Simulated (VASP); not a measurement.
Given:

```
CELL_PARAMETERS angstrom
      3.54347     0.00000     0.00000
      0.00000     3.54347     0.00000
      0.00000     0.00000     3.54347
ATOMIC_POSITIONS crystal
  Mn 0.00000 0.00000 0.00000
  Ni 0.00000 0.50000 0.50000
  Ni 0.50000 0.00000 0.50000
  Ni 0.50000 0.50000 0.00000
```

Calculation: PBEsol GGA, VASP's PBE PAW potentials (set 64) (plane waves; VASP). Run with 300 eV cut-off, 6×6×6 Γ-centred mesh, Fermi-Dirac smearing of 0.10 eV, potentials Mn_pv Ni.

At this cut-off the stress carries a Pulay error, which pulls relaxed volumes low. Energy and stress use the plane-wave basis of the starting cell. The run has a spin-polarised start. Other spin orders were not tried in this run.

Task: The ions, cell shape and volume are relaxed. Predict the relaxed structure.

Result: 
```
CELL_PARAMETERS angstrom
      3.50231     0.00000     0.00000
      0.00000     3.50231     0.00000
      0.00000     0.00000     3.50231
ATOMIC_POSITIONS crystal
  Mn 0.00000 0.00000 0.00000
  Ni 0.00000 0.50000 0.50000
  Ni 0.50000 0.00000 0.50000
  Ni 0.50000 0.50000 0.00000
```
Space group Pm-3m (221), at a tolerance of 0.03 Å. The cell ends with 4.29 μB, on the sites 3.03 0.40 0.40 0.40 μB.

Task: How does the energy change from the first to the last step?

Result: The energy (σ→0) changes by -8.4 meV/atom in 3 ionic steps, as the volume shrinks by 3.4 %.

The structure comes from a computed database's MnNi3 entry (Pm-3m); how it stands against other phases isn't given here. This run relaxes it. Symmetry was kept, so distortions that lower it aren't found. The run is one of a series of settings (EDIFFG = -0.01, IBRION = 2, ISIF = 3, NSW = 50 against the base run), some of them coarse on purpose.
